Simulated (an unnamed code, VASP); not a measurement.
# Cross-check of ZnS between VASP and the unnamed code

Wanted: the spread between two codes on one cell, functional and k mesh. The cell is generated by rule, not measured, and may not be a known phase. The structure shown is the end of the unnamed-code relaxation below.

Calculated with the unnamed code; plane waves, with VASP 6.6.1 beside it; PBEsol.

### Step 1. Set-up

The structure is trigonal, space group R3m (No. 160). The conventional cell has a = 3.854 Å, b = 3.854 Å, c = 9.175 Å, α = 90.00°, β = 90.00°, γ = 120.00°. Nearest to Zn lie 4 S at 2.32 to 2.34 Å. Nearest to S lie 4 Zn at 2.32 to 2.34 Å. Farther neighbours and most contacts between anions are not listed.

### Step 2. The unnamed code: relaxation, PBEsol

The unnamed code runs on its default PAW (the set named soft_2) files.

This run makes the geometry at which the two programs are then compared.

input.yaml reads:

```yaml
crystal:
  lattice:
    - [3.854, 0.0, 0.0]
    - [-1.927, 3.3376619062, 0.0]
    - [0.0, 0.0, 9.439217304]
  atoms:
    - { symbol: Zn, position: [0.0, 0.0, 0.0] }
    - { symbol: S, position: [0.0, 0.0, 0.25] }
    - { symbol: Zn, position: [0.3333333333, 0.6666666667, 0.3333333333] }
    - { symbol: S, position: [0.3333333333, 0.6666666667, 0.5833333333] }
    - { symbol: Zn, position: [0.6666666667, 0.3333333333, 0.6666666667] }
    - { symbol: S, position: [0.6666666667, 0.3333333333, 0.9166666667] }
kpoints:
  mp_grid: { grid: [8, 8, 4] }
scf:
  occupations: { method: fixed }
  max_iter: 120
hamiltonian:
  xc: pbesol
output: {}
relax:
  f_tol: 0.01
  max_steps: 40
  cell: { fix: [a, b, angles] }
```

Launch:

```sh
$ dft run input.yaml --threads 4 --pin off --max-ram 10240MiB --backend cpu --events-out ev --progress --plain --runs-dir out
```

Numbers of over 12 decimals in the logs are rounded to 6 here.

Output:

```text
Engine: dft, x86_64-unknown-linux-gnu
Pseudopotentials: kind: paw
Pseudopotential: Zn, paw, valence charge 12, recommended cutoff 420 eV (normal), Zn.paw
Pseudopotential: S, paw, valence charge 6, recommended cutoff 420 eV (normal), S.paw
Functional definition: PBEsol
  exchange = pbesol_x
  correlation = pbesol_c
Crystal: 6 atoms, lattice volume = 121.420 Å³
Basis set: ecut = 420 eV, 2323 PW (Γ), exchange–correlation on 54×54×128 points (8 copies of the dense FFT grid, shifted against one another)
Bands: 33, of which v1, the nominal top of the filled ones, is band 27 counted from 1 (26 counted from 0)
Symmetry: 18 space group operations
Space group: R3m (ITA 160), of the structure as read, at distance tolerance 5.0e-5 Å
k-points: 35 of 256 (time reversal used)
Non-local potential: Zn, projectors of the file, l = 0: 2, l = 1: 2, l = 2: 3, l = 3: 1
Non-local potential: S, projectors of the file, l = 0: 2, l = 1: 2, l = 2: 2
PAW form: soft (Blöchl's): semilocal exchange-correlation on the pseudo side does not see the compensation charge
PAW frozen core: Zn, regenerated for the run's functional, and the local potential with it (the file was generated under x = pbe(κ = 0.804, μ = 0.219515), c = pbe(β = 0.066725))
PAW frozen core: S, regenerated for the run's functional, and the local potential with it (the file was generated under x = pbe(κ = 0.804, μ = 0.219515), c = pbe(β = 0.066725))
PAW one-centre angular grid: Zn, 590 points (default); XC on 64 Gauss nodes
PAW one-centre angular grid: S, 110 points (default); XC on 64 Gauss nodes
Initial density: superposition of atomic densities (neutral atoms: chi_scale 0, normalization atom), corrected by the library's trained network
Initial wavefunctions: pseudopotential atomic-orbital guess
Functional: x = pbesol(κ = 0.804, μ = 0.123457), c = pbesol(β = 0.046)
SCF iter   1: F=—  HF=-12502.260930 eV  |F-HF|=—  |Δ(HF+E_count)|=         —  Δρ=5.51e-3  dr2=4.58e-2  ethr=1.77e-3  ⟨swp⟩=4.9  Hψ=4231  notcnv=0  defer=117
preconditioner: auto → Resta (q_TF=auto, 2.384 Å⁻¹)  ε∞=6.7  [insulator: Δε(μ)=1.808 eV  Ē_g=10.407 eV  n_scr=36 (ndim 8)  ℏωp=24.8 eV  f_vac=0.032  ε∞_Penn≈6.7]
SCF iter   2: F=—  HF=-12502.249609 eV  |F-HF|=—  |Δ(HF+E_count)|=   1.13e-2  Δρ=2.04e-3  dr2=8.88e-3  ethr=8.49e-5  ⟨swp⟩=3.0  Hψ=2445  notcnv=0  defer=135
SCF iter   3: F=—  HF=-12502.247940 eV  |F-HF|=—  |Δ(HF+E_count)|=   1.67e-3  Δρ=1.42e-3  dr2=1.72e-3  ethr=1.64e-5  ⟨swp⟩=2.0  Hψ=2032  notcnv=0  defer=100
automatic band count: iteration 3 solves 32 bands in place of 33: the levels show a gap, and the empty bands left out lie too high to hold charge; the band table lists the bands solved (type scf.n_extra_bands for more)
SCF iter   4: F=—  HF=-12502.247285 eV  |F-HF|=—  |Δ(HF+E_count)|=   6.55e-4  Δρ=4.08e-4  dr2=2.19e-4  ethr=3.19e-6  ⟨swp⟩=2.0  Hψ=2002  notcnv=0  defer=100
SCF iter   5: F=—  HF=-12502.247400 eV  |F-HF|=—  |Δ(HF+E_count)|=   1.15e-4  Δρ=8.20e-5  dr2=1.00e-5  ethr=4.05e-7  ⟨swp⟩=2.9  Hψ=2177  notcnv=0  defer=34
SCF iter   6: F=—  HF=-12502.247380 eV  |F-HF|=—  |Δ(HF+E_count)|=   1.99e-5  Δρ=3.16e-5  dr2=9.95e-7  ethr=1.86e-8  ⟨swp⟩=2.0  Hψ=2040  notcnv=0  defer=23
SCF iter   7: F=-12502.247381 eV  HF=-12502.247381 eV  |F-HF|=4.54e-8  |Δ(HF+E_count)|=   1.48e-6  Δρ=5.38e-6  dr2=3.01e-8  ethr=1.85e-10  ⟨swp⟩=3.0  Hψ=4874  notcnv=0
SCF 1 converged in 7 iterations: F = -12502.247381 eV  dr2 = 3.01e-8
  greatest PAW one-centre occupation: 0.983 electrons in one spin orbital (limit 2), on the Zn atom at site 4 (counted from 0), in its partial waves of l = 2
relax step   1: F+E_penalty+E_count = -12502.24738139 eV  Δ(F+E_penalty+E_count) = +0.000e0 eV  max|allowed force component| = 4.939e-4 eV/Å  Δτ_max = 0.0000 Å  P = -3.657 GPa  Ω = 121.420 Å³  fix = [a, b, alpha, beta, gamma]  reactions: a -3.661, b -3.661 GPa  (7 SCF iters, dr2 threshold 1.00e-7 eV, accepted)
[...]
relax step   2: F+E_penalty+E_count = -12502.28391491 eV  Δ(F+E_penalty+E_count) = -3.653e-2 eV  max|allowed force component| = 1.235e-2 eV/Å  Δτ_max = 0.0118 Å  P = -2.371 GPa  Ω = 119.036 Å³  energy of the carried Pulay correction = +8.396e-4 eV  fix = [a, b, alpha, beta, gamma]  reactions: a -2.967, b -2.967 GPa  (6 SCF iters, dr2 threshold 6.00e-7 eV, accepted)
[...]
relax step   3: F+E_penalty+E_count = -12502.28789808 eV  Δ(F+E_penalty+E_count) = -3.983e-3 eV  max|allowed force component| = 1.889e-4 eV/Å  Δτ_max = 0.0044 Å  P = -1.749 GPa  Ω = 117.973 Å³  energy of the carried Pulay correction = +1.219e-3 eV  fix = [a, b, alpha, beta, gamma]  reactions: a -2.650, b -2.650 GPa  (5 SCF iters, dr2 threshold 6.00e-7 eV, accepted)
[...]
relax step   4: F+E_penalty+E_count = -12502.28788917 eV  Δ(F+E_penalty+E_count) = +8.910e-6 eV  max|allowed force component| = 3.497e-5 eV/Å  Δτ_max = 0.0003 Å  P = -1.778 GPa  Ω = 118.022 Å³  energy of the carried Pulay correction = +1.202e-3 eV  fix = [a, b, alpha, beta, gamma]  reactions: a -2.667, b -2.667 GPa  (4 SCF iters, dr2 threshold 7.40e-9 eV, accepted)
[...]
relax step   5: F+E_penalty+E_count = -12502.28669899 eV  Δ(F+E_penalty+E_count) = +1.190e-3 eV  max|allowed force component| = 1.226e-4 eV/Å  Δτ_max = 0.0000 Å  P = -1.778 GPa  Ω = 118.022 Å³  fix = [a, b, alpha, beta, gamma]  reactions: a -2.667, b -2.667 GPa  stress off target by 1.30e-3 GPa on what of the cell is left free  SCF on the basis re-selected at this cell (its energy is not comparable with the rows above)  (6 SCF iters)
basis re-selected at this cell: Δ(F+E_penalty+E_count) = +1.190e-3 eV, ΔP = -0.001 GPa vs the last step (what re-selecting the basis moved, of the pressure what is left beyond the Pulay correction that the steps carried, after the strain that the cell walked since its last selection, with what the two solves' SCF thresholds leave and, on support functions, any second-order correction that the steps lacked; it is no m [...]
SCF converged after 6 iterations
Free energy (F): -12502.286699 eV
Harris-Foulkes:  -12502.286699 eV  (|F-HF|=5.46e-12)
Internal energy: -12502.286699 eV  (E = F + TS)
E sigma→0 (E₀):  -12502.286699 eV
Fermi energy:    5.815445 eV
--- Per-component energies (eV) ---
  E_band       = 9.630853
  E_kinetic    = 713.972415
  E_local      = -6119.134108  (includes V_loc(G=0)·N_el)
  E_nonlocal   = 1932.188050
  E_hartree    = 2553.209227
  E_xc         = -695.244386
  E_vxc        = -419.513658  (∫ρ·V_xc dr)
  E_paw        = -7125.890025  (= ΣΔE_a)
  E_vpaw       = -1204.299191  (= ΣTr[D̂ρ^β])
  E_aug_tail   = -0.001082  (compensation charges beyond the density's cutoff)
  E_ewald      = -3763.964703
  E_core_change = 2.577913  (= ΣΔE_core)
  E_smearing   = -0.000000  (= −TS)
  E_closure    = -0.000000  (closes the sum)
  Σ components = -12502.286699   (vs F -12502.286699, Δ=0.00e0)
--- Forces (eV/Å), atoms counted from 1 ---
  atom   1  Zn    -0.00000000     0.00000000    -0.00012264
  atom   2  S      0.00000000    -0.00000000     0.00012248
  atom   3  Zn    -0.00000000     0.00000000    -0.00012264
  atom   4  S     -0.00000000    -0.00000000     0.00012248
  atom   5  Zn     0.00000000     0.00000000    -0.00012264
  atom   6  S      0.00000000    -0.00000000     0.00012248
  max |Σ_I F_I| component: 4.84e-7 eV/Å
--- Stress (GPa, compression-positive) ---
       -2.667021       0.000000      -0.000000
        0.000000      -2.667021      -0.000000
       -0.000000      -0.000000      -0.001300
  P = ⅓ Tr σ = -1.7784 GPa (-17.784 kbar)
--- Relaxed structure (4 steps of the walk, 4 accepted, 1 SCFs on fresh bases) ---
  F+E_penalty+E_count = -12502.28669899 eV   max|allowed force component| = 1.226e-4 eV/Å   (the final SCF, on the basis selected at the relaxed cell)
  cell:  # Å, volume = 118.0217 Å³
    - [3.854000, 0, 0]
    - [-1.927000, 3.337662, 0]
    - [0, 0, 9.175034]
  atoms:
    - { symbol: Zn, position: [-5.292598442489438e-19, 0, -0.00168564] }
    - { symbol: S, position: [5.29259844248944e-19, 0, 0.251686] }
    - { symbol: Zn, position: [0.333333, 0.666667, 0.331648] }
    - { symbol: S, position: [0.333333, 0.666667, 0.585019] }
    - { symbol: Zn, position: [0.666667, 0.333333, 0.664981] }
    - { symbol: S, position: [0.666667, 0.333333, 0.918352] }
```

The job ended after 8.4 s (4 threads of Intel Xeon Platinum 8488C (Sapphire Rapids), shared host; peak memory 0.52 GiB).

### Step 3. VASP: single point, PBEsol

The same cell, functional and mesh now go to VASP, with its own data sets.

Lines of VASP's logs that name or quote its potential files are left out.

INCAR reads:

```
SYSTEM = ZnS
PREC = Accurate
ENCUT = 500
EDIFF = 1E-06
NELM = 120
ISMEAR = 0
SIGMA = 0.01
LREAL = .FALSE.
ALGO = Normal
GGA = PS
NBANDS = 33
LORBIT = 11
LWAVE = .FALSE.
LCHARG = .FALSE.
ISIF = 2
LASPH = .TRUE.
GGA_COMPAT = .FALSE.
EFERMI = MIDGAP
KPAR = 2
```

POSCAR reads:

```
ZnS
1.0
    3.8540000000      0.0000000000      0.0000000000
   -1.9270000000      3.3376619062      0.0000000000
    0.0000000000      0.0000000000      9.1750335205
Zn S
3 3
Direct
    0.0000000000      0.0000000000      0.9983143591
    0.3333333333      0.6666666667      0.3316476924
    0.6666666667      0.3333333333      0.6649810257
    0.0000000000      0.0000000000      0.2516856409
    0.3333333333      0.6666666667      0.5850189743
    0.6666666667      0.3333333333      0.9183523076
```

KPOINTS reads:

```
Automatic mesh
0
Gamma
8 8 4
0 0 0
```

Potentials, in the order of the species: Zn and S (PBE family, release 64).

Launch:

```sh
$ mpirun -np 2 vasp_std
```

Output:

```text
[banner, memory and clock lines left out]
running    2 mpi-ranks, on    1 nodes
 distrk:  each k-point on    1 cores,    2 groups
 distr:  one band on    1 cores,    1 groups

 POSCAR found type information on POSCAR ZnS
 POSCAR found :  2 types and       6 ions
|                                                                             |
|               ----> ADVICE to this user running VASP <----                  |
|                                                                             |
|     You enforced a specific xc type in the INCAR file but a different       |
|     [... a line on the potential file left out ...]
|     I HOPE YOU KNOW WHAT YOU ARE DOING!                                     |
|                                                                             |

 LDA part: xc-table for (Slater+PW92), standard interpolation
 POSCAR, INCAR and KPOINTS ok, starting setup
 FFT: planning ... GRIDC
 FFT: planning ... GRID_SOFT
 FFT: planning ... GRID
 WAVECAR not read
 entering main loop
       N       E                     dE             d eps       ncg     rms          rms(c)
DAV:   1     0.391282850159E+03    0.39128E+03   -0.25343E+04  2310   0.192E+03
DAV:   2     0.206266870183E+02   -0.37066E+03   -0.36111E+03  2359   0.406E+02
DAV:   3    -0.225193928817E+02   -0.43146E+02   -0.42837E+02  2667   0.136E+02
DAV:   4    -0.239282859049E+02   -0.14089E+01   -0.14055E+01  2733   0.250E+01
DAV:   5    -0.239531387964E+02   -0.24853E-01   -0.24840E-01  2826   0.334E+00    0.117E+01
DAV:   6    -0.227189359109E+02    0.12342E+01   -0.32510E+00  3290   0.467E+01    0.900E+00
DAV:   7    -0.227697047559E+02   -0.50769E-01   -0.28522E+00  2476   0.830E+00    0.360E+00
DAV:   8    -0.227363562640E+02    0.33348E-01   -0.13847E-01  3011   0.399E+00    0.917E-01
DAV:   9    -0.227350665211E+02    0.12897E-02   -0.37362E-02  3087   0.253E+00    0.264E-01
DAV:  10    -0.227352020551E+02   -0.13553E-03   -0.17642E-03  2956   0.493E-01    0.170E-01
DAV:  11    -0.227353847263E+02   -0.18267E-03   -0.44616E-04  3155   0.198E-01    0.751E-02
DAV:  12    -0.227353759319E+02    0.87944E-05   -0.93449E-05  2886   0.179E-01    0.164E-02
DAV:  13    -0.227353794562E+02   -0.35243E-05   -0.25071E-05  2708   0.236E-02    0.657E-03
DAV:  14    -0.227353793331E+02    0.12317E-06   -0.41111E-06  2213   0.249E-02
   1 F= -.22735379E+02 E0= -.22735379E+02  d E =0.000000E+00
```

From OUTCAR (step 3):

```text
ion  position               nearest neighbor table
   1  0.000  0.000  0.998-   4 2.32   6 2.34   6 2.34   6 2.34
   2  0.333  0.667  0.332-   5 2.32   4 2.34   4 2.34   4 2.34
   3  0.667  0.333  0.665-   6 2.32   5 2.34   5 2.34   5 2.34
   4  0.000  0.000  0.252-   1 2.32   2 2.34   2 2.34   2 2.34
   5  0.333  0.667  0.585-   2 2.32   3 2.34   3 2.34   3 2.34
   6  0.667  0.333  0.918-   3 2.32   1 2.34   1 2.34   1 2.34

  LATTYP: Found a hexagonal cell.
 ALAT       =     3.8540000000
 C/A-ratio  =     2.3806521849

 Subroutine GETGRP returns: Found  6 space group operations
 (whereof  6 operations were pure point group operations)

The static configuration has the point symmetry C_3v.

 Found     35 irreducible k-points:

   k-points           NKPTS =     35   k-points in BZ     NKDIM =     35   number of bands    NBANDS=     33

   dimension x,y,z NGX =    28 NGY =   28 NGZ =   70
   dimension x,y,z NGXF=    56 NGYF=   56 NGZF=  140

   ENCUT  =  500.0 eV  36.75 Ry    6.06 a.u.   7.03  7.03 16.73*2*pi/ulx,y,z

   NELECT =      54.0000    total number of electrons

 k-points in reciprocal lattice and weights: Automatic mesh
   0.00000000  0.00000000  0.00000000       0.004
   0.12500000 -0.00000000  0.00000000       0.023
   0.25000000 -0.00000000  0.00000000       0.023
   0.37500000 -0.00000000  0.00000000       0.023
   0.50000000 -0.00000000  0.00000000       0.012
   0.12500000  0.12500000  0.00000000       0.023
   0.25000000  0.12500000  0.00000000       0.047
   0.37500000  0.12500000  0.00000000       0.047
   0.25000000  0.25000000  0.00000000       0.023
[...]
0.25000000  0.25000000  0.50000000       0.023
   0.37500000  0.25000000  0.50000000       0.023

 average (electrostatic) potential at core
       1 -36.0630       2 -36.0630       3 -36.0630       4 -88.6696       5 -88.6696
       6 -88.6696

 E-fermi :   3.0737

 k-point     1 :       0.0000    0.0000    0.0000
  band No.  band energies     occupation
    ...
     23       1.2674      2.00000
     24       1.2674      2.00000
     25       1.9926      2.00000
     26       1.9926      2.00000
     27       2.1319      2.00000
     28       4.0155      0.00000
     29       5.1867      0.00000
     30       5.1867      0.00000
     31       8.2255      0.00000
     32       8.2255      0.00000
    ...

 k-point     2 :       0.1250   -0.0000    0.0000
  band No.  band energies     occupation
    ...
     23       0.8658      2.00000
     24       1.0027      2.00000
     25       1.3059      2.00000
     26       1.7820      2.00000
     27       1.9827      2.00000
     28       4.8600      0.00000
     29       5.8395      0.00000
     30       5.9089      0.00000
     31       8.0634      0.00000
     32       8.1708      0.00000
    ...

 k-point     3 :       0.2500   -0.0000    0.0000
  band No.  band energies     occupation
    ...
     23       0.0490      2.00000
     24       0.3101      2.00000
     25       1.0601      2.00000
     26       1.3279      2.00000
     27       1.5544      2.00000
     28       5.7553      0.00000
     29       6.0404      0.00000
     30       6.6923      0.00000
     31       7.3482      0.00000
     32       8.1399      0.00000
    ...

  Total       -1.8445698     -1.8445698      0.1219126      0.0000000      0.0000000      0.0000000
  in kB      -25.0405563    -25.0405563      1.6549980      0.0000000      0.0000000      0.0000000
  external PRESSURE =     -16.1420382 kB  Pullay stress =       0.0000000 kB

  energy-cutoff  :      500.00
  volume of cell :      118.02
      direct lattice vectors                 reciprocal lattice vectors
     3.854000000  0.000000000  0.000000000     0.259470680  0.149805467  0.000000000
    -1.927000000  3.337661906  0.000000000     0.000000000  0.299610934  0.000000000
     0.000000000  0.000000000  9.175033520     0.000000000  0.000000000  0.108991427

 POSITION                                       TOTAL-FORCE (eV/Angst)
 -----------------------------------------------------------------------------------
      0.00000      0.00000      9.15957         0.000000     -0.000000     -0.001495
     -0.00000      2.22511      3.04288        -0.000000      0.000000     -0.001495
      1.92700      1.11255      6.10122        -0.000000     -0.000000     -0.001495
      0.00000      0.00000      2.30922         0.000000      0.000000      0.001495
     -0.00000      2.22511      5.36757        -0.000000      0.000000      0.001495
      1.92700      1.11255      8.42591        -0.000000      0.000000      0.001495
 -----------------------------------------------------------------------------------
    total drift:                               -0.000003     -0.000001     -0.000828

  FREE ENERGIE OF THE ION-ELECTRON SYSTEM (eV)
  ---------------------------------------------------
  free  energy   TOTEN  =       -22.7353793331 eV

  energy  without entropy=      -22.7353793331  energy(sigma->0) =      -22.73537933

 total charge
# of ion       s       p       d       tot
------------------------------------------
    1        0.526   0.484   9.798  10.808
    2        0.526   0.484   9.798  10.808
    3        0.526   0.484   9.798  10.808
    4        1.309   2.410   0.000   3.720
    5        1.309   2.410   0.000   3.720
    6        1.309   2.410   0.000   3.720
--------------------------------------------------
tot          5.506   8.683  29.395  43.584

[... 3 further parts left out ...]
```

The run ends at a pressure of -1.61 GPa, with forces up to 0.0015 eV/Å.

### Step 4. Side by side

Known differences besides the potentials themselves: fixed occupations in the unnamed code, narrow Gaussian smearing in VASP; the cutoff is 420 eV in the unnamed code and 500 eV in VASP; the unnamed code makes its cores anew for this functional, VASP keeps those of its PBE data sets; the unnamed code's pressure holds a Pulay correction, VASP's none. Total energies have different zeros and are not compared.

The two programs side by side:

```csv
quantity,unnamed code,VASP,difference
pressure (GPa),-1.78,-1.61,-0.16
gap on the k mesh (eV),1.878,1.884,-0.005
```

A gap on the mesh is an upper bound, since the band edges may lie between its points.

### Step 5. Outcome

```
difference in gap on the k mesh (single point, PBEsol) : -0.0052 eV
```

In words: The difference in gap on the k mesh is -0.0052 eV (single point, PBEsol), within the 0.08 eV picked in this series as the mark of a large difference. Such differences can come from data sets, numerical settings and the points named under the comparisons, not from the functional's error against experiment.

[Lines on the potential files, build, host, timing and source positions are cut from VASP's logs without a mark.]

[Logs are printed without paths, hosts, clocks, repeated set-up lines and the standing remarks that a program may print on its own settings, such as how far it seeks lower states.]

[Hosts, paths, dates, database ids (printed as entryN), source tags and the programs' standing remarks are cut or masked in the printed files.]

[VASP runs that did not converge can be left out without a line of their own.]
